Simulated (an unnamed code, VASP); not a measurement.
## LiTi2 in two plane-wave programs

Aim: how closely do two programs agree when they are given the same cell, functional and k mesh? The cell is generated by rule, not measured, and may not be a known phase. The two relaxations start from unlike cells of this crystal (the structure described is the unnamed code's start), so only their ends are compared.

Main program and level: unnamed code; plane waves, with VASP 6.6.1 beside it; PBEsol.

The structure was built from a prototype and need not be the compound's stable phase.

### Step 1. The starting structure

Symmetry: I4/mmm, No. 139, tetragonal system. The conventional cell has a = 3.025 Å, b = 3.025 Å, c = 10.503 Å, α = 90.00°, β = 90.00°, γ = 90.00°. Ti has 4 Li at 2.72 Å and 8 Ti at 2.85 to 3.02 Å nearest. Nearest to Li lie 8 Ti at 2.72 Å and 4 Li at 3.02 Å. Farther neighbours are not listed.

Structure file:

```cif
data_structure
_symmetry_space_group_name_H-M 'I4/mmm'
_symmetry_Int_Tables_number 139
_cell_length_a 3.0245
_cell_length_b 3.0245
_cell_length_c 10.5031
_cell_angle_alpha 90.000
_cell_angle_beta 90.000
_cell_angle_gamma 90.000
_cell_volume 96.08
loop_
_atom_site_label
_atom_site_type_symbol
_atom_site_symmetry_multiplicity
_atom_site_Wyckoff_symbol
_atom_site_fract_x
_atom_site_fract_y
_atom_site_fract_z
_atom_site_occupancy
Ti1 Ti 4 e 0.00000 0.00000 0.34000 1
Li1 Li 2 a 0.00000 0.00000 0.00000 1
```

### Step 2. VASP: relaxation of cell and atoms, PBEsol

The relaxed volume is the usual yardstick between codes: in a stiff, nearly cubic crystal its relative difference is about their pressure difference at one cell divided by the bulk modulus.

Lines of VASP's logs that name or quote its potential files are left out.

INCAR

```
SYSTEM = LiTi2
PREC = Accurate
ENCUT = 750
EDIFF = 1E-07
NELM = 120
ISMEAR = 0
SIGMA = 0.1
LREAL = .FALSE.
ALGO = Normal
GGA = PS
NBANDS = 19
LASPH = .TRUE.
LORBIT = 11
LWAVE = .FALSE.
LCHARG = .FALSE.
ISIF = 3
IBRION = 2
NSW = 80
EDIFFG = -0.005
GGA_COMPAT = .FALSE.
NELMIN = 4
KPAR = 2
```

POSCAR

```
LiTi2
1.0
   -1.3771826824      1.3771826824      6.9604043188
    1.3771826824     -1.3771826824      6.9604043188
    1.3771826824      1.3771826824     -6.9604043188
Ti Li
2 1
Direct
    0.3180765850      0.3180765850      0.0000000000
    0.6819234150      0.6819234150      0.0000000000
    0.0000000000      0.0000000000      0.0000000000
```

KPOINTS

```
Automatic mesh
0
Gamma
10 10 10
0 0 0
```

PAW data sets: Ti_sv and Li_sv (PBE family, release 64).

Run with:

```console
$ mpirun -np 2 vasp_std
```

Numbers of over 12 decimals in the logs are rounded to 6 here.

The program printed:

```text
[banner, memory and clock lines left out]
running    2 mpi-ranks, on    1 nodes
 distrk:  each k-point on    1 cores,    2 groups
 distr:  one band on    1 cores,    1 groups

 POSCAR found type information on POSCAR TiLi
 POSCAR found :  2 types and       3 ions
|                                                                             |
|               ----> ADVICE to this user running VASP <----                  |
|                                                                             |
|     You enforced a specific xc type in the INCAR file but a different       |
|     [... a line on the potential file left out ...]
|     I HOPE YOU KNOW WHAT YOU ARE DOING!                                     |
|                                                                             |

 LDA part: xc-table for (Slater+PW92), standard interpolation
 POSCAR, INCAR and KPOINTS ok, starting setup
 FFT: planning ... GRIDC
 FFT: planning ... GRID_SOFT
 FFT: planning ... GRID
 WAVECAR not read
 entering main loop
       N       E                     dE             d eps       ncg     rms          rms(c)
DAV:   1     0.321403271746E+03    0.32140E+03   -0.16511E+04  3876   0.202E+03
DAV:   2     0.173867684036E+02   -0.30402E+03   -0.29987E+03  3933   0.526E+02
DAV:   3    -0.177073413724E+02   -0.35094E+02   -0.34085E+02  7377   0.139E+02
DAV:   4    -0.205241490877E+02   -0.28168E+01   -0.28039E+01  5294   0.400E+01
DAV:   5    -0.206854248962E+02   -0.16128E+00   -0.16118E+00  5841   0.769E+00    0.131E+01
DAV:   6    -0.183336561012E+02    0.23518E+01   -0.96449E+00  5240   0.313E+01    0.348E+00
DAV:   7    -0.182254639468E+02    0.10819E+00   -0.13208E+00  5361   0.649E+00    0.209E+00
DAV:   8    -0.182350505477E+02   -0.95866E-02   -0.92827E-02  5891   0.330E+00    0.124E+00
DAV:   9    -0.182457054032E+02   -0.10655E-01   -0.47203E-02  5156   0.253E+00    0.131E-01
DAV:  10    -0.182460463740E+02   -0.34097E-03   -0.65571E-03  5289   0.920E-01    0.129E-01
DAV:  11    -0.182462475761E+02   -0.20120E-03   -0.75934E-04  5131   0.287E-01    0.424E-02
DAV:  12    -0.182462401853E+02    0.73908E-05   -0.13864E-04  5660   0.106E-01    0.223E-02
DAV:  13    -0.182462406361E+02   -0.45072E-06   -0.18641E-05  4571   0.516E-02    0.437E-03
DAV:  14    -0.182462399102E+02    0.72582E-06   -0.15800E-06  6524   0.147E-02    0.240E-03
DAV:  15    -0.182462401419E+02   -0.23170E-06   -0.20452E-07  3247   0.451E-03    0.559E-04
DAV:  16    -0.182462401660E+02   -0.24059E-07   -0.63064E-08  2112   0.240E-03
   1 F= -.18246240E+02 E0= -.18240358E+02  d E =-.182462E+02
[...]
2 F= -.18246370E+02 E0= -.18240478E+02  d E =-.129628E-03
[...]
3 F= -.18246404E+02 E0= -.18240500E+02  d E =-.163485E-03
[...]
4 F= -.18246483E+02 E0= -.18240590E+02  d E =-.793897E-04
[...]
5 F= -.18246567E+02 E0= -.18240697E+02  d E =-.163657E-03
 curvature:  -1.83 expect dE=-0.162E-04 dE for cont linesearch -0.229E-08
 trial: gam=-0.10914 g(F)=  0.794E-06 g(S)=  0.807E-05 ort =-0.779E-06 (trialstep = 0.673E+00)
 search vector abs. value=  0.148E-04
 bond charge predicted
       N       E                     dE             d eps       ncg     rms          rms(c)
DAV:   1    -0.182466628929E+02   -0.95574E-04   -0.20932E-03  5480   0.586E-01    0.737E-02
DAV:   2    -0.182465779636E+02    0.84929E-04   -0.78021E-04  5555   0.238E-01    0.209E-02
DAV:   3    -0.182465682752E+02    0.96884E-05   -0.74766E-05  5665   0.495E-02    0.952E-03
DAV:   4    -0.182465685590E+02   -0.28380E-06   -0.96211E-06  6157   0.189E-02    0.508E-03
DAV:   5    -0.182465699917E+02   -0.14326E-05   -0.22756E-06  5827   0.100E-02    0.221E-03
DAV:   6    -0.182465706864E+02   -0.69473E-06   -0.14993E-06  5817   0.695E-03    0.115E-03
DAV:   7    -0.182465707837E+02   -0.97353E-07   -0.79361E-08  2223   0.251E-03
   6 F= -.18246571E+02 E0= -.18240704E+02  d E =-.347563E-05
 trial-energy change:   -0.000003  1 .order   -0.000004   -0.000006   -0.000002
 step:   0.9563(harm=  0.9563)  dis= 0.00005  next Energy=   -18.246572 (dE=-0.428E-05)
 reached required accuracy - stopping structural energy minimisation
```

From OUTCAR (step 2):

```text
ion  position               nearest neighbor table
   1  0.318  0.318  0.000-   2 2.72   2 2.72   2 2.72   2 2.72
   2  0.682  0.682  0.000-   1 2.72   1 2.72   1 2.72   1 2.72
   3  0.000  0.000  0.000-

  LATTYP: Found a body centered tetragonal cell.
 ALAT       =     2.7543653648
 C/A-ratio  =     5.0540893432

 Subroutine GETGRP returns: Found 16 space group operations
 (whereof 16 operations were pure point group operations)

The static configuration has the point symmetry D_4h.

 Found    102 irreducible k-points:

   k-points           NKPTS =    102   k-points in BZ     NKDIM =    102   number of bands    NBANDS=     19

   dimension x,y,z NGX =    70 NGY =   70 NGZ =   70
   dimension x,y,z NGXF=   140 NGYF=  140 NGZF=  140

   ENCUT  =  750.0 eV  55.12 Ry    7.42 a.u.  16.14 16.14 16.14*2*pi/ulx,y,z

   NELECT =      27.0000    total number of electrons

 k-points in reciprocal lattice and weights: Automatic mesh
   0.00000000  0.00000000  0.00000000       0.001
   0.10000000  0.00000000 -0.00000000       0.008
   0.20000000  0.00000000 -0.00000000       0.008
   0.30000000  0.00000000 -0.00000000       0.008
   0.40000000  0.00000000 -0.00000000       0.008
   0.50000000  0.00000000 -0.00000000       0.004
   0.10000000  0.10000000 -0.00000000       0.008
   0.20000000  0.10000000 -0.00000000       0.016
   0.30000000  0.10000000 -0.00000000       0.016
[...]
-0.40000000 -0.40000000  0.40000000       0.002
   0.50000000  0.50000000  0.50000000       0.001

 average (electrostatic) potential at core
       1 -74.7600       2 -74.7600       3 -59.0215

 E-fermi :   5.4589

 k-point     1 :       0.0000    0.0000    0.0000
  band No.  band energies     occupation
    ...
     10       0.1577      2.00000
     11       2.2463      2.00000
     12       3.7962      2.00000
     13       3.8776      2.00000
     14       4.8573      2.00000
     15       5.5431      0.23364
     16       7.1460      0.00000
     17       7.1460      0.00000
     18       7.9065      0.00000
     19       8.6073      0.00000

 k-point     2 :       0.1000    0.0000   -0.0000
  band No.  band energies     occupation
    ...
     10       0.3920      2.00000
     11       2.4312      2.00000
     12       3.8766      2.00000
     13       4.0033      2.00000
     14       4.9313      2.00000
     15       5.6504      0.00676
     16       7.1382      0.00000
     17       7.1646      0.00000
     18       7.6160      0.00000
     19       8.3194      0.00000

 k-point     3 :       0.2000    0.0000   -0.0000
  band No.  band energies     occupation
    ...
     10       1.0506      2.00000
     11       2.8654      2.00000
     12       4.0752      2.00000
     13       4.3773      2.00000
     14       5.0696      2.00000
     15       5.9893      0.00000
     16       7.0178      0.00000
     17       7.1823      0.00000
     18       7.2435      0.00000
     19       7.8294      0.00000

  Total       -0.0037670     -0.0037670     -0.0043529      0.0000000     -0.0000000      0.0000000
  in kB       -0.1139289     -0.1139289     -0.1316498      0.0000000     -0.0000000      0.0000000
  external PRESSURE =      -0.1198359 kB  Pullay stress =       0.0000000 kB

  energy-cutoff  :      750.00
  volume of cell :       52.97
      direct lattice vectors                 reciprocal lattice vectors
    -1.375093961  1.375093961  7.003997265     0.000000000  0.363611516  0.071387806
     1.375093961 -1.375093961  7.003997265     0.363611516  0.000000000  0.071387806
     1.375093961  1.375093961 -7.003997265     0.363611516  0.363611516  0.000000000

 POSITION                                       TOTAL-FORCE (eV/Angst)
 -----------------------------------------------------------------------------------
      1.37509      1.37509     -2.55145         0.000000      0.000000      0.000277
      0.00000      0.00000      9.55545        -0.000000     -0.000000     -0.000277
      0.00000      0.00000      0.00000         0.000000      0.000000     -0.000000
 -----------------------------------------------------------------------------------
    total drift:                               -0.000000     -0.000000      0.000000

  FREE ENERGIE OF THE ION-ELECTRON SYSTEM (eV)
  ---------------------------------------------------
  free  energy   TOTEN  =       -18.2465707837 eV

  energy  without entropy=      -18.2348378891  energy(sigma->0) =      -18.24070434

 reached required accuracy - stopping structural energy minimisation

 total charge
# of ion       s       p       d       tot
------------------------------------------
    1        2.265   6.110   1.963  10.338
    2        2.265   6.110   1.963  10.338
    3        2.038   0.059   0.000   2.097
--------------------------------------------------
tot          6.568  12.279   3.925  22.773

[... 3 further parts left out ...]
```

CONTCAR:

```
LiTi2
   1.00000000000000
    -1.3750939610764212    1.3750939610764212    7.0039972652596525
     1.3750939610764212   -1.3750939610764212    7.0039972652596525
     1.3750939610764212    1.3750939610764212   -7.0039972652596525
  Ti              Li
     2     1
Direct
     0.3178574464966910    0.3178574464966910    1.0000000000000000
     0.6821425535033089    0.6821425535033089    0.0000000000000000
     0.0000000000000000    0.0000000000000000    0.0000000000000000
```

This run has no spin polarisation. Its electron count is odd, so without a moment it is a metal by construction.

### Step 3. The unnamed code: relaxation of cell and atoms, PBEsol

The unnamed code runs on its default PAW (the set named soft_2) files.

Its own start cell and the same functional, mesh and smearing now go to the unnamed code, which takes its cutoff from its data sets.

input.yaml

```yaml
crystal:
  lattice:
    - [-1.51227, 1.51227, 5.25153]
    - [1.51227, -1.51227, 5.25153]
    - [1.51227, 1.51227, -5.25153]
  atoms:
    - { symbol: Ti, position: [0.34, 0.34, 0.0] }
    - { symbol: Ti, position: [0.66, 0.66, 0.0] }
    - { symbol: Li, position: [0.0, 0.0, 0.0] }
kpoints:
  mp_grid: { grid: [10, 10, 10] }
hamiltonian:
  xc: pbesol
scf:
  occupations: { method: gaussian, width: 0.1 }
output:
  forces: true
  stress: true
  eigenvalues: true
relax:
  adjacent_minimum: "off"
  f_tol: 0.05
  max_steps: 80
  cell: { stress_tol: 0.5 }
```

Run with:

```console
$ dft run input.yaml --threads 8 --pin off --max-ram 14336MiB --backend cpu --events-out ev --progress --plain --runs-dir out
```

The program printed:

```text
The last accepted step is kept in <dir> (removed where the run ends without a failure and the disk answers)
basis.fft_grid_basis auto: the FFT boxes are laid along the combinations [[1, 0, 1], [0, 1, 1], [0, 0, 1]] of the cell's own vectors, 3.025, 3.025 and 5.670 Å long. The dense box has 24×24×40 points. Along the cell's own vectors, as sized, it would have 40×40×40, 2.78 times as many. Of the 16 symmetry operations that the crystal satisfies within crystal.symmetry.tolerance (time reversal apart; of a slab, those that k [...]
Engine: dft, aarch64-unknown-linux-gnu
Pseudopotentials: kind: paw
Pseudopotential: Ti, paw, valence charge 12, recommended cutoff 420 eV (normal), Ti.paw
Pseudopotential: Li, paw, valence charge 3, recommended cutoff 420 eV (normal), Li.paw
Functional definition: PBEsol
  exchange = pbesol_x
  correlation = pbesol_c
Crystal: 3 atoms, lattice volume = 48.040 Å³
Basis set: ecut = 420 eV, 925 PW (Γ), FFT grids on a1+a3, a2+a3, a3, exchange–correlation on 48×48×80 points (8 copies of the dense FFT grid, shifted against one another)
Bands: 18, of which v1, the nominal top of the filled ones, is band 14 counted from 1 (13 counted from 0)
Symmetry: 16 space group operations
Space group: I4/mmm (ITA 139), of the structure as read, at distance tolerance 3.6e-5 Å
k-points: 102 of 1000
Non-local potential: Ti, projectors of the file, l = 0: 3, l = 1: 2, l = 2: 3, l = 3: 1
Non-local potential: Li, projectors of the file, l = 0: 3, l = 1: 2, l = 2: 1
PAW form: soft (Blöchl's): semilocal exchange-correlation on the pseudo side does not see the compensation charge
PAW frozen core: Ti, regenerated for the run's functional, and the local potential with it (the file was generated under x = pbe(κ = 0.804, μ = 0.219515), c = pbe(β = 0.066725))
PAW one-centre angular grid: Ti, 590 points (default); XC on 64 Gauss nodes
PAW one-centre angular grid: Li, 110 points (default); XC on 64 Gauss nodes
Initial density: superposition of atomic densities (neutral atoms: chi_scale 0, normalization atom), corrected by the library's trained network
Initial wavefunctions: pseudopotential atomic-orbital guess
Functional: x = pbesol(κ = 0.804, μ = 0.123457), c = pbesol(β = 0.046)
SCF iter   1: F=—  HF=-5149.986319 eV  |F-HF|=—  |Δ(HF+E_count)|=         —  Δρ=6.04e-3  dr2=1.54e-2  ethr=1.77e-3  ⟨swp⟩=4.0  Hψ=6789  notcnv=0
preconditioner: auto → Kerker (q_TF=auto, 2.478 Å⁻¹)  [metal: Δε(μ)=0.021 eV  Ē_g=2.578 eV  σ=0.100 eV  W_gap=0.12  n_scr=12 (ndim 8)  ℏωp=16.1 eV  f_vac=0.000  D(μ)=2.66/eV (n_scr^D=24)]
SCF iter   2: F=—  HF=-5149.982935 eV  |F-HF|=—  |Δ(HF+E_count)|=   3.38e-3  Δρ=2.59e-3  dr2=2.78e-3  ethr=5.69e-5  ⟨swp⟩=2.3  Hψ=3200  notcnv=0  defer=2
SCF iter   3: F=—  HF=-5149.982542 eV  |F-HF|=—  |Δ(HF+E_count)|=   3.93e-4  Δρ=6.64e-4  dr2=2.06e-4  ethr=1.03e-5  ⟨swp⟩=2.1  Hψ=2289  notcnv=0  defer=2
SCF iter   4: F=—  HF=-5149.982526 eV  |F-HF|=—  |Δ(HF+E_count)|=   1.62e-5  Δρ=1.10e-4  dr2=7.05e-6  ethr=7.64e-7  ⟨swp⟩=2.0  Hψ=2206  notcnv=0  defer=2
SCF iter   5: F=—  HF=-5149.982524 eV  |F-HF|=—  |Δ(HF+E_count)|=   1.35e-6  Δρ=2.57e-5  dr2=4.00e-7  ethr=2.61e-8  ⟨swp⟩=2.1  Hψ=2126  notcnv=0  defer=2
SCF iter   6: F=-5149.982524 eV  HF=-5149.982524 eV  |F-HF|=1.11e-8  |Δ(HF+E_count)|=   8.60e-8  Δρ=6.26e-6  dr2=2.40e-8  ethr=3.70e-10  ⟨swp⟩=4.2  Hψ=6127  notcnv=0
SCF 1 converged in 6 iterations: F = -5149.982524 eV  dr2 = 2.40e-8
  greatest PAW one-centre occupation: 1.000 electrons in one spin orbital (limit 2), on the Li atom at site 2 (counted from 0), in its partial waves of l = 0
relax step   1: F+E_penalty+E_count = -5149.98252438 eV  Δ(F+E_penalty+E_count) = +0.000e0 eV  max|allowed force component| = 1.033e0 eV/Å  Δτ_max = 0.0000 Å  P = -1.924 GPa  Ω = 48.040 Å³  (6 SCF iters, dr2 threshold 1.00e-7 eV, accepted)
[...]
relax step  12: F+E_penalty+E_count = -5150.38423538 eV  Δ(F+E_penalty+E_count) = -3.654e-3 eV  max|allowed force component| = 3.719e-3 eV/Å  Δτ_max = 0.0000 Å  P = +0.280 GPa  Ω = 52.755 Å³  stress off target by 5.97e-1 GPa  SCF on the basis re-selected at this cell (its energy is not comparable with the rows above)  (6 SCF iters)
[...]
relax step  13: F+E_penalty+E_count = -5150.38505164 eV  Δ(F+E_penalty+E_count) = -8.163e-4 eV  max|allowed force component| = 8.453e-3 eV/Å  Δτ_max = 0.0065 Å  P = -0.148 GPa  Ω = 53.327 Å³  energy of the carried Pulay correction = -3.505e-5 eV  (6 SCF iters, dr2 threshold 3.00e-7 eV, accepted)
[...]
relax step  14: F+E_penalty+E_count = -5150.38508651 eV  Δ(F+E_penalty+E_count) = -3.487e-5 eV  max|allowed force component| = 8.429e-3 eV/Å  Δτ_max = 0.0000 Å  P = -0.148 GPa  Ω = 53.327 Å³  stress off target by 1.83e-1 GPa  SCF on the basis re-selected at this cell (its energy is not comparable with the rows above)  (7 SCF iters)
basis re-selected at this cell: Δ(F+E_penalty+E_count) = -3.487e-5 eV, ΔP = -0.001 GPa vs the last step (what re-selecting the basis moved, of the pressure what is left beyond the Pulay correction that the steps carried, after the strain that the cell walked since its last selection, with what the two solves' SCF thresholds leave and, on support functions, any second-order correction that the steps lacked; it is no m [...]
SCF converged after 7 iterations
Free energy (F): -5150.385087 eV
Harris-Foulkes:  -5150.385087 eV  (|F-HF|=9.09e-13)
Internal energy: -5150.373314 eV  (E = F + TS)
E sigma→0 (E₀):  -5150.379200 eV
Entropy (-TS):   -0.011772 eV (-3.924 meV/atom)
Fermi energy:    8.848511 eV
--- Per-component energies (eV) ---
  E_band       = -480.643225
  E_kinetic    = 568.114401
  E_local      = -2937.147035  (includes V_loc(G=0)·N_el)
  E_nonlocal   = -13.121262
  E_hartree    = 1255.865325
  E_xc         = -203.561212
  E_vxc        = -256.179767  (∫ρ·V_xc dr)
  E_paw        = -2065.429345  (= ΣΔE_a)
  E_vpaw       = -354.040447  (= ΣTr[D̂ρ^β])
  E_aug_tail   = 0.000237  (compensation charges beyond the density's cutoff)
  E_ewald      = -1755.373192
  E_core_change = 0.278769  (= ΣΔE_core)
  E_smearing   = -0.011772  (= −TS)
  E_closure    = -0.000000  (closes the sum)
  Σ components = -5150.385087   (vs F -5150.385087, Δ=0.00e0)
--- Forces (eV/Å), atoms counted from 1 ---
  atom   1  Ti     0.00000000     0.00000000     0.00842906
  atom   2  Ti     0.00000000     0.00000000    -0.00842906
  atom   3  Li    -0.00000000     0.00000000     0.00000000
  max |Σ_I F_I| component: 1.73e-18 eV/Å
--- Stress (GPa, compression-positive) ---
       -0.131182      -0.000000       0.000000
       -0.000000      -0.131182       0.000000
        0.000000       0.000000      -0.182974
  P = ⅓ Tr σ = -0.1484 GPa (-1.484 kbar)
--- Band table (eV; the first three rows and the last of 102) ---
  k-point 0: bands = [... 10 lower, 5.6542, 7.1864, 7.2751, 8.2416, 8.9433, 10.5339, 10.5339, 11.3008]
  k-point 1: bands = [... 10 lower, 6.0546, 7.3726, 7.5169, 8.3448, 9.1483, 10.2970, 10.7646, 10.7924]
  k-point 2: bands = [... 10 lower, 7.0663, 7.7577, 8.1024, 8.5969, 9.6891, 9.8625, 10.0688, 10.8386]
  k-point 101: bands = [... 10 lower, 5.0849, 6.9494, 7.2729, 8.9474, 9.2177, 10.5238, 10.5238, 11.3846]
--- Relaxed structure (11 steps of the walk, 10 accepted, 3 SCFs on fresh bases) ---
  F+E_penalty+E_count = -5150.38508651 eV   max|allowed force component| = 8.429e-3 eV/Å   (the final SCF, on the basis selected at the relaxed cell)
  cell:  # Å, volume = 53.3266 Å³
    - [-1.377394, 1.377394, 7.026955]
    - [1.377394, -1.377394, 7.026955]
    - [1.377394, 1.377394, -7.026955]
  atoms:
    - { symbol: Ti, position: [0.317649, 0.317649, 0] }
    - { symbol: Ti, position: [0.682351, 0.682351, 0] }
    - { symbol: Li, position: [-1.1010908414479845e-19, -1.1010908414480604e-19, 0] }
```

Elapsed: 10 s, on 8 threads of Arm Neoverse V2, shared host; peak memory 0.46 GiB.

### Step 4. Differences

Known differences besides the potentials themselves: the cutoff is 420 eV in the unnamed code and 750 eV in VASP; the unnamed code makes its cores anew for this functional, VASP keeps those of its PBE data sets; the unnamed code adds a Pulay correction to the stress that steers its cell, VASP none. Total energies have different zeros and are not compared.

Compared:

| quantity | unnamed code | VASP | difference |
| --- | --- | --- | --- |
| volume (Å³) | 53.33 | 52.97 | +0.66 % |
| edge a after relaxation, in the typed setting (Å) | 7.292 | 7.269 | +0.32 % |

### Step 5. Summary of results

- difference in volume (relaxation of cell and atoms, PBEsol): 0.66 %

What this shows: The difference in volume is 0.66 % (relaxation of cell and atoms, PBEsol), within the 1.2 % picked in this series as the mark of a large difference, as far as the stopping tolerances let one tell. VASP runs on this material, other cells and data sets included, that failed, so that no pair exists: relaxation of cell and atoms, PBEsol (timeout). How closely two codes agree says nothing of how well the functional describes the real material.

[Lines on the potential files, build, host, timing and source positions are cut from VASP's logs without a mark.]

[Logs are printed without paths, hosts, clocks, repeated set-up lines and the standing remarks that a program may print on its own settings, such as how far it seeks lower states.]

[Hosts, paths, dates, database ids (printed as entryN), source tags and the programs' standing remarks are cut or masked in the printed files.]

[VASP runs that did not converge can be left out without a line of their own.]
